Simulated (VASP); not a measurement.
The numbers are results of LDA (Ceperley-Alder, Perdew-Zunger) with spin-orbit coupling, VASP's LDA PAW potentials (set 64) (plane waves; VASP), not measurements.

Input for VASP

KPOINTS:
```
kpoints
0
Gamma
  5 5 7
```

File POSCAR:
```
ZnF2
1
    4.6396842749     0.0000000000     0.0000000000
   -0.0000000000     4.6396842749     0.0000000000
    0.0000000000     0.0000000000     3.0938285647
Zn F
2 4
Direct
  1.0000000000   1.0000000000   0.0000000000
  0.5000000000   0.5000000000   0.5000000000
  0.3032236721   0.3032236721   0.0000000000
  0.8032236721   0.1967763279   0.5000000000
  0.1967763279   0.8032236721   0.5000000000
  0.6967763279   0.6967763279   1.0000000000
```

**INCAR**
```
LREAL = F
NELM = 100   # most electronic steps
LASPH = T
LCHARG = F
SYSTEM = ZnF2
LWAVE = F
LSORBIT = T
EDIFF = 1E-6   # SCF stop (eV)
LMAXMIX = 4   # l cut-off of mixed one-centre charges
ISMEAR = 0   # Gaussian
MAGMOM = 0 0 0 0 0 0 0 0 0 0 0 0 0 0 0 0 0 0
ALGO = Normal
GGA_COMPAT = F
SIGMA = 0.05   # width (eV)
ENCUT = 520   # plane-wave cut-off (eV)
PREC = Accurate
```

### KPOINTS_OPT
```
k-points along high-symmetry lines
5
Line-mode
Reciprocal
  0.000000   0.000000   0.000000 ! GAMMA
  0.000000   0.500000   0.000000 ! X

  0.000000   0.500000   0.000000 ! X
  0.500000   0.500000   0.000000 ! M

  0.500000   0.500000   0.000000 ! M
  0.000000   0.000000   0.000000 ! GAMMA

  0.000000   0.000000   0.000000 ! GAMMA
  0.000000   0.000000   0.500000 ! Z

  0.000000   0.000000   0.500000 ! Z
  0.000000   0.500000   0.500000 ! R

  0.000000   0.500000   0.500000 ! R
  0.500000   0.500000   0.500000 ! A

  0.500000   0.500000   0.500000 ! A
  0.000000   0.000000   0.500000 ! Z

  0.000000   0.500000   0.000000 ! X
  0.000000   0.500000   0.500000 ! R

  0.500000   0.500000   0.000000 ! M
  0.500000   0.500000   0.500000 ! A
```

POTCAR, in this order: Zn F (LDA.64 set). Program: vasp_ncl.

Output

File OSZICAR:
```
       N       E                     dE             d eps       ncg     rms          rms(c)
DAV:   1     0.745928757618E+03    0.74593E+03   -0.25725E+04  3014   0.234E+03
DAV:   2     0.928520619907E+02   -0.65308E+03   -0.62214E+03  3152   0.636E+02
DAV:   3    -0.233247162865E+02   -0.11618E+03   -0.11453E+03  3138   0.251E+02
DAV:   4    -0.294412668449E+02   -0.61166E+01   -0.60731E+01  3498   0.637E+01
DAV:   5    -0.295089794976E+02   -0.67713E-01   -0.67635E-01  3368   0.699E+00    0.156E+01
DAV:   6    -0.270005867630E+02    0.25084E+01   -0.69579E+00  4638   0.460E+01    0.985E+00
DAV:   7    -0.270999750834E+02   -0.99388E-01   -0.23236E+00  3228   0.111E+01    0.605E+00
DAV:   8    -0.271304036667E+02   -0.30429E-01   -0.10307E+00  4768   0.250E+01    0.252E+00
DAV:   9    -0.270522588541E+02    0.78145E-01   -0.19987E-01  4700   0.138E+01    0.983E-01
DAV:  10    -0.270436250438E+02    0.86338E-02   -0.18910E-01  4800   0.983E+00    0.388E-01
DAV:  11    -0.270442512383E+02   -0.62619E-03   -0.32206E-02  3828   0.242E+00    0.218E-01
DAV:  12    -0.270439135676E+02    0.33767E-03   -0.41897E-03  3288   0.488E-01    0.744E-02
DAV:  13    -0.270439089845E+02    0.45831E-05   -0.14233E-04  3950   0.293E-01    0.652E-02
DAV:  14    -0.270438370696E+02    0.71915E-04   -0.37878E-04  5012   0.478E-01    0.671E-03
DAV:  15    -0.270438475918E+02   -0.10522E-04   -0.11463E-04  3150   0.116E-01    0.949E-03
DAV:  16    -0.270438467469E+02    0.84492E-06   -0.56415E-06  3214   0.194E-02
   1 F= -.27043847E+02 E0= -.27043847E+02  d E =-.118434E-11  mag=    -0.0000     0.0000     0.0000
       N       E                     dE             ncg
       N       E                     dE             ncg
```

File OUTCAR:
```
------------------------ aborting loop because EDIFF is reached ----------------------------------------
  FORCE on cell =-STRESS in cart. coord.  units (eV):
  Direction    XX          YY          ZZ          XY          YZ          ZX
  --------------------------------------------------------------------------------------
  Total        0.0022377      0.0022377      0.0928228     -0.0000000      0.0000000      0.0000000
  in kB        0.0538324      0.0538324      2.2330174     -0.0000000      0.0000000      0.0000000
  external PRESSURE =       0.7802274 kB  Pullay stress =       0.0000000 kB
  volume of cell :       66.60
      direct lattice vectors                 reciprocal lattice vectors
     4.639684275  0.000000000  0.000000000     0.215531907  0.000000000  0.000000000
     0.000000000  4.639684275  0.000000000     0.000000000  0.215531907  0.000000000
     0.000000000  0.000000000  3.093828565     0.000000000  0.000000000  0.323224115
 POSITION                                       TOTAL-FORCE (eV/Angst)
 -----------------------------------------------------------------------------------
      0.00000      0.00000      0.00000         0.000000      0.000000     -0.000000
      2.31984      2.31984      1.54691         0.000000      0.000000     -0.000000
      1.40686      1.40686      0.00000         0.000045      0.000045      0.000000
      3.72670      0.91298      1.54691         0.000045     -0.000045      0.000000
      0.91298      3.72670      1.54691        -0.000045      0.000045     -0.000000
      3.23282      3.23282      0.00000        -0.000045     -0.000045     -0.000000
 -----------------------------------------------------------------------------------
    total drift:                               -0.000000      0.000000      0.000000
  FREE ENERGIE OF THE ION-ELECTRON SYSTEM (eV)
  ---------------------------------------------------
  free  energy   TOTEN  =       -27.0438467469 eV

  energy  without entropy=      -27.0438467469  energy(sigma->0) =      -27.04384675

 Ion:    1  E_soc:     -0.0067527

 Ion:    2  E_soc:     -0.0067527

 Ion:    3  E_soc:     -0.0004459

 Ion:    4  E_soc:     -0.0004459

 Ion:    5  E_soc:     -0.0004459

 Ion:    6  E_soc:     -0.0004459
```
(Selected blocks of OUTCAR.)

The compound is ZnF2 in the rutile structure. It was relaxed first.
